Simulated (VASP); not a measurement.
# Na2Ca2C3O9 in VASP: a series of runs, part 2 of 2

VASP 6.6.1. Earlier steps stand in the parts before.

## 4. Single point, PBE

Contents of INCAR:

```
SYSTEM = Na2Ca2C3O9
PREC = Accurate
ENCUT = 520
EDIFF = 1E-6
ISMEAR = -1
SIGMA = 0.1
LREAL = Auto
LASPH = .True.
NELM = 100
ALGO = Fast
ISIF = 2
LWAVE = .False.
LCHARG = .True.
GGA = PE
LELF = .True.
LVHAR = .True.
NBANDS = 64
```

Contents of KPOINTS:

```
Automatic mesh
0
Gamma
  3 2 1
  0 0 0
```

Contents of POSCAR:

```
Na2Ca2C3O9
1.0
    4.9007010000      0.0000000000      0.0000000000
   -0.1170120000      6.6025370000      0.0000000000
    0.0000000000      0.0000000000     14.6151350000
O C Ca Na
9 3 2 2
Direct
    0.5109076266      0.5244976287      0.3293595304
    0.4890013498      0.1001983026      0.1726632015
    0.2539400679      0.8335242953      0.0418567464
    0.7345268784      0.3791030630      0.1607739511
    0.7243486007      0.8238634634      0.0344915733
    0.2830941716      0.3758579467      0.1664605903
    0.0091982333      0.8079153513      0.2297907614
    0.0137394318      0.8266831371      0.3919169409
    0.0222647842      0.1034428130      0.3039518964
    0.4963734027      0.8613187628      0.0193024560
    0.5094080914      0.2919764024      0.1680651598
    0.0177922381      0.9159610919      0.3185629144
    0.0029386047      0.0783015680      0.1451391999
    0.0117049989      0.4898788148      0.3213309354
    0.5149709754      0.7388880971      0.2089447686
    1.0013539444      0.5538857260      0.0734996974
```

Potentials or basis: VASP PAW PBE potentials, release 64 (O, C, Ca_sv, Na_pv).

Command:

```sh
$ cat potpaw_PBE.64/O/POTCAR potpaw_PBE.64/C/POTCAR potpaw_PBE.64/Ca_sv/POTCAR potpaw_PBE.64/Na_pv/POTCAR > POTCAR
$ mpirun -np 1 vasp_std > vasp.out
```

OUTCAR:

```text
SYSTEM = Na2Ca2C3O9
   PREC = Accurate
   ENCUT = 520
   EDIFF = 1E-6
   ISMEAR = -1
   LREAL = Auto
   LASPH = .True.
   NELM = 100
   ISIF = 2
   GGA = PE

 ion  position               nearest neighbor table
   1  0.511  0.524  0.329-  15 2.26  14 2.46  14 2.47
   2  0.489  0.100  0.173-  11 1.27  13 2.42  13 2.56
   3  0.254  0.834  0.042-  10 1.24  16 2.25  13 2.54
   4  0.735  0.379  0.161-  11 1.24  16 2.15  13 2.41
   5  0.724  0.824  0.034-  10 1.17  16 2.33
   6  0.283  0.376  0.166-  11 1.25  16 2.28  13 2.40
   7  0.009  0.808  0.230-  12 1.48  13 2.17  14 2.49
   8  0.014  0.827  0.392-  12 1.22  14 2.45
[... 479 lines left out ...]
  Total        9.8987719     12.0885980      0.7906284     -1.1841154     -3.9807861      0.4287145
  in kB       33.5366762     40.9557267      2.6786199     -4.0117396    -13.4867573      1.4524689
  external PRESSURE =      25.7236743 kB  Pullay stress =       0.0000000 kB

 VOLUME and BASIS-vectors are now :
 -----------------------------------------------------------------------------
  energy-cutoff  :      520.00
  volume of cell :      472.90
      direct lattice vectors                 reciprocal lattice vectors
     4.900701000  0.000000000  0.000000000     0.204052441  0.003616274  0.000000000
    -0.117012000  6.602537000  0.000000000     0.000000000  0.151456932  0.000000000
     0.000000000  0.000000000 14.615135000     0.000000000  0.000000000  0.068422221

 POSITION                                       TOTAL-FORCE (eV/Angst)
 -----------------------------------------------------------------------------------
      2.44243      3.46301      4.81363         0.037915     -0.160504      0.057738
      2.38473      0.66156      2.52350         1.305669     -3.078149     -0.216569
      1.14695      5.50338      0.61174         1.269524     -0.085896     -0.448038
      3.55534      2.50304      2.34973         2.791098      1.733895     -0.600916
      3.45341      5.43959      0.50410         3.646823     -1.123932      0.782555
      1.34338      2.48162      2.43284        -2.895166      3.090179     -0.808948
[... 8 lines left out ...]
      2.43726      4.87854      3.05376        -0.129059      0.016698      0.613387
     -0.05818      3.65705      1.07421         0.207514      0.198297      0.208051
 -----------------------------------------------------------------------------------
    total drift:                                0.019346      0.009565      0.024300

  FREE ENERGIE OF THE ION-ELECTRON SYSTEM (eV)
  ---------------------------------------------------
  free  energy   TOTEN  =      -104.1328750245 eV

  energy  without entropy=     -103.8509580339  energy(sigma->0) =     -103.99191653
```

Wall time 3.9 min (1 thread of AMD EPYC 9R45 (Zen 5), shared host); peak memory 0.47 GiB.

What came out:

* Free energy: -104.1329 eV
* Largest force: 5.213 eV/Å
* Band gap on the k mesh: none (metal or under the smearing width)

Forces in eV/Å, atoms in the order of the input:
```
O    0.038 -0.161  0.058
O    1.306 -3.078 -0.217
O    1.270 -0.086 -0.448
O    2.791  1.734 -0.601
O    3.647 -1.124  0.783
O   -2.895  3.090 -0.809
O    0.049 -0.984  1.709
O    0.114 -1.381  0.539
O   -0.102  2.115  0.001
C   -4.896  1.415 -1.098
C   -1.275 -1.769  0.308
C   -0.296 -0.168 -2.010
Ca   0.113  0.393  0.650
Ca   0.059 -0.212  0.313
Na  -0.129  0.017  0.613
Na   0.208  0.198  0.208
```

Levels at points of the mesh, in eV from the Fermi level:
| k point | band 47 | band 48 | band 49 | band 50 | band 51 | band 52 | band 53 | band 54 |
| --- | --- | --- | --- | --- | --- | --- | --- | --- |
| (0.00, 0.00, 0.00) | -1.39 | -0.24 | -0.23 | -0.18 | -0.06 | 1.79 | 2.27 | 4.03 |
| (0.00, 0.50, 0.00) | -1.45 | -0.25 | -0.22 | -0.12 | 0.03 | 2.01 | 2.17 | 3.45 |

Caveat: the k mesh is coarse (spacing up to 0.48 Å⁻¹), so the values aren't converged; the standard files for N, O and F lose accuracy on very short bonds.

## 5. Molecular dynamics, PBE

Contents of INCAR:

```
SYSTEM = Na2Ca2C3O9
PREC = Accurate
ENCUT = 520
EDIFF = 1E-5
ISMEAR = -1
SIGMA = 0.1
LREAL = Auto
LASPH = .TRUE.
NELM = 100
ALGO = Fast
ISIF = 2
LWAVE = .FALSE.
LCHARG = .TRUE.
GGA = PE
IBRION = 0
NSW = 30
POTIM = 1.0
TEBEG = 100.0
TEEND = 100.0
ISYM = 0
NELMIN = 4
RANDOM_SEED = 296892 0 0
MDALGO = 1
ANDERSEN_PROB = 0.0
```

Contents of KPOINTS:

```
regular mesh
0
G
  3 2 1
  0 0 0
```

Contents of POSCAR:

```
Na2Ca2C3O9
1.0
    4.9007010000      0.0000000000      0.0000000000
   -0.1170120000      6.6025370000      0.0000000000
    0.0000000000      0.0000000000     14.6151350000
O C Ca Na
9 3 2 2
Direct
    0.5245870000      0.5536250000      0.3327380000
    0.5113190000      0.1046400000      0.1776770000
    0.2834230000      0.8234390000      0.0470830000
    0.7160730000      0.3883130000      0.1750680000
    0.7277370000      0.8237750000      0.0457640000
    0.2802350000      0.3977120000      0.1744750000
    0.0161820000      0.8064900000      0.2455430000
    0.0067330000      0.8206190000      0.3902610000
    0.0034270000      0.1144270000      0.3101250000
    0.4963320000      0.8608090000      0.0086920000
    0.5006230000      0.3037370000      0.1778200000
    0.0052820000      0.9247990000      0.3192410000
    0.0133190000      0.0711060000      0.1373740000
    0.0045650000      0.4760660000      0.3122840000
    0.5126050000      0.7370150000      0.1972450000
    0.9892490000      0.5415560000      0.0676480000
```

Potentials or basis: VASP PAW PBE potentials, release 64 (O, C, Ca_sv, Na_pv).

Command:

```sh
$ cat potpaw_PBE.64/O/POTCAR potpaw_PBE.64/C/POTCAR potpaw_PBE.64/Ca_sv/POTCAR potpaw_PBE.64/Na_pv/POTCAR > POTCAR
$ mpirun -np 1 vasp_std > vasp.out
```

OUTCAR:

```text
SYSTEM = Na2Ca2C3O9
   PREC = Accurate
   ENCUT = 520
   EDIFF = 1E-5
   ISMEAR = -1
   LREAL = Auto
   LASPH = .TRUE.
   NELM = 100
   ISIF = 2
   GGA = PE
   IBRION = 0
   NSW = 30
   POTIM = 1.0
   TEBEG = 100.0
   ISYM = 0
   NELMIN = 4

 ion  position               nearest neighbor table
   1  0.525  0.554  0.333-  15 2.32  14 2.43
   2  0.511  0.105  0.178-  11 1.32  13 2.52  13 2.54
   3  0.283  0.823  0.047-  10 1.21  16 2.35  13 2.50
   4  0.716  0.388  0.175-  11 1.19  16 2.29  14 2.52
   5  0.728  0.824  0.046-  10 1.28  16 2.30  13 2.52
   6  0.280  0.398  0.174-  11 1.26  16 2.33  14 2.48  13 2.56
   7  0.016  0.806  0.246-  12 1.33  13 2.36  14 2.39
   8  0.007  0.821  0.390-  12 1.25  14 2.54
   9  0.003  0.114  0.310-  12 1.26  14 2.39  13 2.54
  10  0.496  0.861  0.009-   3 1.21   5 1.28
  11  0.501  0.304  0.178-   4 1.19   6 1.26   2 1.32
  12  0.005  0.925  0.319-   8 1.25   9 1.26   7 1.33
  13  0.013  0.071  0.137-   7 2.36   3 2.50   2 2.52   5 2.52   9 2.54   2 2.54   6 2.56
  14  0.005  0.476  0.312-   9 2.39   7 2.39   1 2.43   6 2.48   4 2.52   8 2.54
  15  0.513  0.737  0.197-   1 2.32
  16  0.989  0.542  0.068-   4 2.29   5 2.30   6 2.33   3 2.35

IMPORTANT INFORMATION: All symmetrisations will be switched off!
NOSYMM: (Re-)initialisation of all symmetry stuff for point group C_1.

----------------------------------------------------------------------------------------

                                     Primitive cell

  volume of cell :     472.9028

  direct lattice vectors                    reciprocal lattice vectors
     4.900701000  0.000000000  0.000000000     0.204052441  0.003616274  0.000000000
    -0.117012000  6.602537000  0.000000000     0.000000000  0.151456932  0.000000000
     0.000000000  0.000000000 14.615135000     0.000000000  0.000000000  0.068422221

  length of vectors
     4.900701000  6.603573778 14.615135000     0.204084482  0.151456932  0.068422221

  position of ions in fractional coordinates (direct lattice)
[... 117 lines left out ...]
 molecular dynamics for ions
 non-spin polarized calculation
 RMM-DIIS sequential band-by-band and
  energy-cutoff  :      520.00
  volume of cell :      472.90
 maximum number of plane-waves:     12746
   NGX = 19   NGY = 25   NGZ = 55

--------------------------------------- Ionic step        1  -------------------------------------------

 number of electron     100.0000016 magnetization

 Free energy of the ion-electron system (eV)
  ---------------------------------------------------
  ext. energy  EPLUGINS =         0.00000000
  ---------------------------------------------------
  free energy    TOTEN  =      -103.12072396 eV

  energy without entropy =     -102.75112130  energy(sigma->0) =     -102.93592263

------------------------ aborting loop because EDIFF is reached ----------------------------------------

  FORCE on cell =-STRESS in cart. coord.  units (eV):
  Direction    XX          YY          ZZ          XY          YZ          ZX
  --------------------------------------------------------------------------------------
  -------------------------------------------------------------------------------------
  Total       13.6436249      5.0470308      4.8900359      5.0757483     -1.3303239     -2.4199580
  in kB       46.2241008     17.0991552     16.5672624     17.1964492     -4.5070886     -8.1987289
  external PRESSURE =      26.6301728 kB  Pullay stress =       0.0000000 kB
[... 157 lines left out ...]
  ENERGY OF THE ELECTRON-ION-THERMOSTAT SYSTEM (eV)
  ---------------------------------------------------
% ion-electron   TOTEN  =      -103.362753  see above
  kinetic energy EKIN   =         0.430028
  kin. lattice  EKIN_LAT=         0.000000  (temperature  221.79 K)
  nose potential ES     =         0.000000
  nose kinetic   EPS    =         0.000000
  ---------------------------------------------------
  total energy   ETOTAL =      -102.932724 eV

[... ionic steps 4 to 27 ...]

--------------------------------------- Ionic step       28  -------------------------------------------

 number of electron      99.9999996 magnetization

------------------------ aborting loop because EDIFF is reached ----------------------------------------
[... 115 lines left out ...]
--------------------------------------- Ionic step       30  -------------------------------------------

 number of electron      99.9999992 magnetization

 Free energy of the ion-electron system (eV)
  ---------------------------------------------------
  ext. energy  EPLUGINS =         0.00000000
  ---------------------------------------------------
  free energy    TOTEN  =      -104.00084506 eV

  energy without entropy =     -103.70923474  energy(sigma->0) =     -103.85503990

 E-fermi :  -1.6465     XC(G=0):  -4.7714

 val. band max:       -1.7141888928   @ k =   0.3333   0.0000   0.0000
 cond. band min:      -1.6335698975   @ k =   0.0000   0.5000   0.0000
 fundamental gap:      0.0806189953
 Fermi energy:        -1.6465056718

 k-point     1 :       0.0000    0.0000    0.0000
  band No.  band energies     occupation
      1     -41.4841      2.00000
      2     -40.7857      2.00000
      3     -26.9695      2.00000
      4     -26.0323      2.00000
      5     -25.9885      2.00000
      6     -25.9408      2.00000
[... 290 lines left out ...]
  ENERGY OF THE ELECTRON-ION-THERMOSTAT SYSTEM (eV)
  ---------------------------------------------------
% ion-electron   TOTEN  =      -104.000845  see above
  kinetic energy EKIN   =         1.067124
  kin. lattice  EKIN_LAT=         0.000000  (temperature  550.37 K)
  nose potential ES     =         0.000000
  nose kinetic   EPS    =         0.000000
  ---------------------------------------------------
  total energy   ETOTAL =      -102.933721 eV
```

OSZICAR:

```text
N       E                     dE             d eps       ncg     rms          rms(c)
DAV:   1     0.109661757170E+04    0.10966E+04   -0.48571E+04   520   0.149E+03
[... 240 lines left out ...]
     29 T=   532. E= -.10293327E+03 F= -.10396399E+03 E0= -.10381754E+03  EK= 0.10307E+01 SP= 0.00E+00 SK= 0.00E+00
       N       E                     dE             d eps       ncg     rms          rms(c)
DAV:   1    -0.103999788289E+03   -0.35800E-01   -0.15029E-02   664   0.292E+00    0.840E-02
RMM:   2    -0.104001463839E+03   -0.16755E-02   -0.10401E-02   485   0.469E-01    0.407E-01
RMM:   3    -0.104000745989E+03    0.71785E-03   -0.12959E-03   667   0.185E-01    0.850E-02
RMM:   4    -0.104000845931E+03   -0.99941E-04   -0.26484E-04   747   0.811E-02    0.301E-02
RMM:   5    -0.104000845058E+03    0.87303E-06   -0.60033E-05   532   0.297E-02
     30 T=   550. E= -.10293372E+03 F= -.10400085E+03 E0= -.10385504E+03  EK= 0.10671E+01 SP= 0.00E+00 SK= 0.00E+00
```

Wall time 21 min (1 thread of AMD EPYC 9R45 (Zen 5), shared host); peak memory 0.66 GiB.

The path:
```
step  potential energy change (eV)  largest force (eV/Å)  pressure (GPa)  volume (Å³)  temperature (K)
   1                        0.0000                8.8636            2.66       472.90              100
   2                       -0.0798                8.3325            2.47       472.90              140
   3                       -0.2420                7.0283            2.11       472.90              222
   4                       -0.4351                5.2534            1.66       472.90              320
   5                       -0.6053                3.3552            1.17       472.90              406
   6                       -0.7178                2.0535            0.70       472.90              464
   7                       -0.7620                1.9884            0.29       472.90              487
   8                       -0.7468                3.1047           -0.06       472.90              480
   9                       -0.6921                3.9171           -0.36       472.90              453
  10                       -0.6218                4.4017           -0.60       472.90              417
  11                       -0.5565                4.5460           -0.82       472.90              384
  12                       -0.5106                4.3795           -1.01       472.90              361
  13                       -0.4910                4.4516           -1.18       472.90              351
  14                       -0.4981                4.6825           -1.31       472.90              354
  15                       -0.5273                4.8126           -1.40       472.90              369
  16                       -0.5720                4.8368           -1.44       472.90              392
  17                       -0.6242                4.7448           -1.40       472.90              418
  18                       -0.6756                4.5241           -1.30       472.90              445
  19                       -0.7197                4.1557           -1.13       472.90              467
  20                       -0.7527                3.6205           -0.88       472.90              484
  21                       -0.7754                3.6195           -0.57       472.90              496
  22                       -0.7909                4.1732           -0.22       472.90              504
  23                       -0.8026                4.2396            0.17       472.90              510
  24                       -0.8114                4.3953            0.56       472.90              515
  25                       -0.8156                5.0142            0.96       472.90              517
  26                       -0.8152                5.3815            1.35       472.90              517
  27                       -0.8145                5.3421            1.72       472.90              517
  28                       -0.8218                4.7807            2.03       472.90              520
  29                       -0.8433                3.9812            2.29       472.90              532
  30                       -0.8801                4.7138            2.47       472.90              550
```

Caveat: the k mesh is coarse (spacing up to 0.48 Å⁻¹), so the values aren't converged; the standard files for N, O and F lose accuracy on very short bonds.
